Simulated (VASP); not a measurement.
All values below come from LDA (Ceperley-Alder, Perdew-Zunger), VASP's LDA PAW potentials (set 64) (plane waves; VASP).

VASP input:

**KPOINTS**
```
Automatic mesh
0
Gamma
15 15 15
0 0 0
```

POSCAR:
```
NbN
1
    0.0000000000     2.1584047250     2.1584047250
    2.1584047250     0.0000000000     2.1584047250
    2.1584047250     2.1584047250     0.0000000000
Nb N
1 1
Direct
  0.0000000000   0.0000000000   0.0000000000
  0.5000000000   0.5000000000   0.5000000000
```

**INCAR**
```
! general
SYSTEM   =  NbN
PREC     =  Accurate
ENCUT    =  620
LREAL    =  .FALSE.
LASPH    =  .TRUE.

! electronic loop
EDIFF    =  1E-6
NELM     =  100
ALGO     =  Normal
LMAXMIX  =  4

! smearing
ISMEAR   =  1
SIGMA    =  0.1

! ions
IBRION   =  2
NSW      =  40
ISIF     =  3
EDIFFG   =  -0.02
PSTRESS  =  100

! output
LWAVE    =  .FALSE.
LCHARG   =  .FALSE.
```

POTCAR, in this order: Nb_sv N (LDA.64 set). Program: vasp_std.

Task: Predict the energy per atom (σ→0), pressure, band gap (on the k-mesh).

Result: 
| Item | Value |
|---|---|
| energy per atom (σ→0) | -11.416 eV/atom |
| band gap (on the k-mesh) | none (metal, semimetal or under 0.01 eV) |
| pressure | 9.76 GPa |

File OSZICAR:
```
...
DAV:   7    -0.228553139603E+02    0.14573E+00   -0.72255E-01  4845   0.981E+00    0.303E+00
DAV:   8    -0.228344381418E+02    0.20876E-01   -0.15822E-01  4281   0.421E+00    0.822E-01
DAV:   9    -0.228312986146E+02    0.31395E-02   -0.29574E-02  4077   0.166E+00    0.445E-01
DAV:  10    -0.228312062009E+02    0.92414E-04   -0.26380E-03  5389   0.576E-01    0.152E-01
DAV:  11    -0.228311315064E+02    0.74695E-04   -0.42150E-04  4037   0.210E-01    0.316E-02
DAV:  12    -0.228311319436E+02   -0.43727E-06   -0.24363E-05  4096   0.600E-02    0.858E-03
DAV:  13    -0.228311314788E+02    0.46486E-06   -0.21818E-06  2889   0.191E-02
   1 F= -.21575917E+02 E0= -.21575895E+02  d E =-.215759E+02
```

The compound is NbN in the rock salt structure, the cubic δ form, which competes with hexagonal ones. It was relaxed first under an external pressure of 10 GPa. VASP warned that the highest band is occupied, so more bands are needed.
